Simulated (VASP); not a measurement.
# LaBi (P6_3/mmc) in VASP: further runs

Runs on LaBi. Level: PBE. Tasks: single point.

All numbers are computed with VASP 6.6.1; they aren't measurements. Logs are shortened: lines on timing, memory, paths and dates and some standing lists are left out, and cuts for length are marked.

**1. The structure**

The structure is hexagonal, space group P6_3/mmc (No. 194). The conventional cell has a = 4.655 Å, b = 4.655 Å, c = 8.140 Å, α = 90.00°, β = 90.00°, γ = 120.00°. Around La (site symmetry -3m) lie 6 Bi at 3.37 Å. Bi (site symmetry -6m2) has 6 La at 3.37 Å as nearest neighbours.

The cell was built by a generator and needn't be a form met in nature.

**2. Single point, PBE**

INCAR reads:

```
SYSTEM = LaBi
PREC = Accurate
ENCUT = 520
EDIFF = 1E-6
ISMEAR = -1
SIGMA = 0.02
LREAL = .False.
LASPH = .True.
NELM = 100
ALGO = Normal
ISIF = 2
LWAVE = .False.
LCHARG = .True.
GGA = PE
LELF = .True.
LVHAR = .True.
NBANDS = 34
```

KPOINTS reads:

```
regular mesh
0
Gamma
  6 6 4
  0 0 0
```

POSCAR reads:

```
LaBi
1.0
    4.6545493970      0.0000000000      0.0000000000
   -2.3272746985      4.0309580209      0.0000000000
    0.0000000000      0.0000000000      8.1404883113
La Bi
2 2
Direct
    0.0000000000      0.0000000000      0.0000000000
    0.0000000000      0.0000000000      0.5000000000
    0.3333333333      0.6666666667      0.2500000000
    0.6666666667      0.3333333333      0.7500000000
```

Potentials or basis: VASP PAW PBE potentials, release 64 (La, Bi_d).

Launch:

```bash
$ cat potpaw_PBE.64/La/POTCAR potpaw_PBE.64/Bi_d/POTCAR > POTCAR
$ mpirun -np 1 vasp_std > vasp.out
```

OUTCAR:

```text
SYSTEM = LaBi
   PREC = Accurate
   ENCUT = 520
   EDIFF = 1E-6
   ISMEAR = -1
   LREAL = .False.
   LASPH = .True.
   NELM = 100
   ISIF = 2
   GGA = PE

 ion  position               nearest neighbor table
   1  0.000  0.000  0.000-   3 3.37   4 3.37   3 3.37   4 3.37   4 3.37   3 3.37
   2  0.000  0.000  0.500-   3 3.37   4 3.37   3 3.37   4 3.37   4 3.37   3 3.37
   3  0.333  0.667  0.250-   1 3.37   2 3.37   1 3.37   2 3.37   1 3.37   2 3.37
   4  0.667  0.333  0.750-   1 3.37   2 3.37   1 3.37   2 3.37   1 3.37   2 3.37

  LATTYP: Found a hexagonal cell.
 ALAT       =     4.6545493970
 C/A-ratio  =     1.7489315543

  Lattice vectors:

 A1 = (   4.6545493970,   0.0000000000,   0.0000000000)
 A2 = (  -2.3272746985,   4.0309580209,   0.0000000000)
 A3 = (   0.0000000000,   0.0000000000,   8.1404883113)

Analysis of symmetry for initial positions (statically):
=====================================================================
 Subroutine PRICEL returns:
 Original cell was already a primitive cell.

 Routine SETGRP: Setting up the symmetry group for a
 hexagonal supercell.

 Subroutine GETGRP returns: Found 24 space group operations
 (whereof 12 operations were pure point group operations)
 out of a pool of 24 trial point group operations.

The static configuration has the point symmetry D_3d.
 The point group associated with its full space group is D_6h.

Analysis of symmetry for dynamics (positions and initial velocities):
=====================================================================
 Subroutine PRICEL returns:
 Original cell was already a primitive cell.

 Routine SETGRP: Setting up the symmetry group for a
 hexagonal supercell.

 Subroutine GETGRP returns: Found 24 space group operations
 (whereof 12 operations were pure point group operations)
 out of a pool of 24 trial point group operations.

The dynamic configuration has the point symmetry D_3d.
 The point group associated with its full space group is D_6h.

 Subroutine INISYM returns: Found 24 space group operations
 (whereof 12 operations are pure point group operations),
 and found     1 'primitive' translations

----------------------------------------------------------------------------------------

                                     Primitive cell

  volume of cell :     152.7342

  direct lattice vectors                    reciprocal lattice vectors
     4.654549397  0.000000000  0.000000000     0.214843568  0.124039992  0.000000000
    -2.327274699  4.030958021  0.000000000     0.000000000  0.248079984  0.000000000
     0.000000000  0.000000000  8.140488311     0.000000000  0.000000000  0.122842754

[... 86 lines left out ...]
   NSW    =      0    number of steps for IOM
   IBRION =     -1    ionic relax: 0-MD 1-quasi-New 2-CG
   NFREE  =      0    steps in history (QN), initial steepest desc. (CG)
   ISIF   =      2    stress and relaxation
   ISYM   =      2    0-nonsym 1-usesym 2-fastsym
   POTIM  = 0.5000    time-step for ionic-motion
   TEBEG  =    0.0;   TEEND  =   0.0 temperature during run
   PSTRESS=    0.0 pullay stress
   NELECT =      52.0000    total number of electrons
   NUPDOWN=      -1.0000    fix difference up-down
   EMIN   =  10.00;   EMAX   =-10.00  energy-range for DOS
   EFERMI =   0.00;   METHOD = LEGACY
   ISMEAR =    -1;   SIGMA  =   0.02  broadening in eV -4-tet -1-fermi 0-gaus
   EFERMI_NEDOS =   21; number of points for ismear=-14 and -15
   IALGO  =     38    algorithm
   IMIX   =      4    mixing-type and parameters
     AMIX     =   0.40;   BMIX     =  1.00
     AMIX_MAG =   1.60;   BMIX_MAG =  1.00
  volume/ion in A,a.u.               =      38.18       257.68
  Fermi-wavevector in a.u.,A,eV,Ry     =   1.143134  2.160210 17.779487  1.306755
  Thomas-Fermi vector in A             =   2.279830
   LORBIT       =      0    0 simple, 1 ext, 2 COOP (PROOUT), +10 PAW based schemes
   GGA     = PE    functional components
   LHFCALC =     F    Hartree Fock is set to
   AEXX    =    0.0000 exact exchange contribution
   IVDW    =     0    specifies the selected vdW correction
   LEPSILON=     F    determine dielectric tensor
   LRPA    =     F    only Hartree local field effects (RPA)
 non-spin polarized calculation
  energy-cutoff  :      520.00
  volume of cell :      152.73
 maximum number of plane-waves:      4129
 NGX is ok and might be reduce to    36
   NGX = 17   NGY = 17   NGZ = 31

 number of electron      52.0000004 magnetization

 Free energy of the ion-electron system (eV)
  ---------------------------------------------------
  ext. energy  EPLUGINS =         0.00000000
  ---------------------------------------------------
  free energy    TOTEN  =       -21.28109120 eV

  energy without entropy =      -21.27997540  energy(sigma->0) =      -21.28053330

 E-fermi :   6.2512     XC(G=0):  -9.2105

 val. band max:        6.2225062730   @ k =   0.5000   0.0000   0.0000
 cond. band min:       6.2961340539   @ k =   0.0000   0.0000   0.0000
 fundamental gap:      0.0736277809
 Fermi energy:         6.2512269884

 k-point     1 :       0.0000    0.0000    0.0000
  band No.  band energies     occupation
      1     -26.7294      2.00000
      2     -26.7034      2.00000
      3     -15.3111      2.00000
      4     -15.3111      2.00000
      5     -15.3081      2.00000
      6     -15.3081      2.00000
[... 766 lines left out ...]
     33       8.0634      0.00000
     34       8.0855      0.00000

------------------------ aborting loop because EDIFF is reached ----------------------------------------

  FORCE on cell =-STRESS in cart. coord.  units (eV):
  Direction    XX          YY          ZZ          XY          YZ          ZX
  --------------------------------------------------------------------------------------
  -------------------------------------------------------------------------------------
  Total        0.0190299      0.0190299      0.0530811      0.0000000      0.0000000      0.0000000
  in kB        0.1996231      0.1996231      0.5568191      0.0000000      0.0000000      0.0000000
  external PRESSURE =       0.3186884 kB  Pullay stress =       0.0000000 kB

 VOLUME and BASIS-vectors are now :
 -----------------------------------------------------------------------------
  energy-cutoff  :      520.00
  volume of cell :      152.73
      direct lattice vectors                 reciprocal lattice vectors
     4.654549397  0.000000000  0.000000000     0.214843568  0.124039992  0.000000000
    -2.327274699  4.030958021  0.000000000     0.000000000  0.248079984  0.000000000
     0.000000000  0.000000000  8.140488311     0.000000000  0.000000000  0.122842754

 POSITION                                       TOTAL-FORCE (eV/Angst)
 -----------------------------------------------------------------------------------
      0.00000      0.00000      0.00000        -0.000000      0.000000     -0.000000
      0.00000      0.00000      4.07024        -0.000000      0.000000     -0.000000
     -0.00000      2.68731      2.03512         0.000000      0.000000     -0.000000
      2.32727      1.34365      6.10537        -0.000000     -0.000000      0.000000
 -----------------------------------------------------------------------------------
    total drift:                               -0.000000      0.000000     -0.000000

  FREE ENERGIE OF THE ION-ELECTRON SYSTEM (eV)
  ---------------------------------------------------
  free  energy   TOTEN  =       -21.2810911953 eV

  energy  without entropy=      -21.2799754011  energy(sigma->0) =      -21.28053330
```

It took 2.6 min on 1 thread of AMD EPYC 7R13 (Zen 3), shared host; peak memory 0.3 GiB.

Results:

- Free energy: -21.2811 eV
- Pressure: 0.0 GPa
- Band gap on the k mesh: none (metal or under the smearing width)

Caveat: spin-orbit coupling is left out, which moves the levels of the heavy elements.

**3. Single point, PBE**

INCAR reads:

```
SYSTEM = LaBi
ALGO     = Fast           ! electronic algorithm
EDIFF    = 1E-6           ! SCF threshold, eV
ENCUT    = 520            ! plane-wave cutoff, eV
GGA      = PE             ! functional
ISIF     = 2              ! what is computed and relaxed
ISMEAR   = -1             ! smearing method
LASPH    = .True.         ! aspherical terms in the spheres
LCHARG   = .False.        ! write CHGCAR
LREAL    = .False.        ! projectors in reciprocal space
LWAVE    = .False.        ! write WAVECAR
NBANDS   = 34             ! bands
NELM     = 100            ! most SCF steps
PREC     = Accurate       ! precision mode
SIGMA    = 0.02           ! smearing width, eV
```

KPOINTS reads:

```
k-points
0
Gamma
  6 6 4
  0 0 0
```

POSCAR is that of step 2.

Potentials or basis: VASP PAW PBE potentials, release 64 (La, Bi_d).

Launch:

```bash
$ cat potpaw_PBE.64/La/POTCAR potpaw_PBE.64/Bi_d/POTCAR > POTCAR
$ mpirun -np 1 vasp_std > vasp.out
```

It took 10 min on 1 thread of AMD EPYC 7R13 (Zen 3), shared host; peak memory 0.3 GiB.

It converged, with:

| Item | Value |
| --- | --- |
| Free energy | -21.2811 eV |
| Pressure | 0.0 GPa |
| Band gap on the k mesh | none (metal or under the smearing width) |

Levels at points of the mesh, in eV from the Fermi level:
```csv
k point,band 22,band 23,band 24,band 25,band 26,band 27,band 28,band 29,band 30,band 31
"(0.00, 0.00, 0.00)",-1.31,-1.31,-0.08,0.04,0.32,0.32,1.42,1.54,1.60,1.67
"(0.50, 0.00, 0.00)",-1.97,-1.46,-1.32,-0.85,-0.18,-0.03,1.62,1.68,1.71,1.76
"(0.00, 0.00, 0.50)",-1.99,-0.71,-0.71,-0.71,-0.71,1.11,1.11,1.62,1.62,1.65
"(0.50, 0.00, 0.50)",-2.43,-1.22,-1.22,-0.91,-0.91,0.85,0.85,1.65,1.66,1.71
```

Caveat: spin-orbit coupling is left out, which moves the levels of the heavy elements.
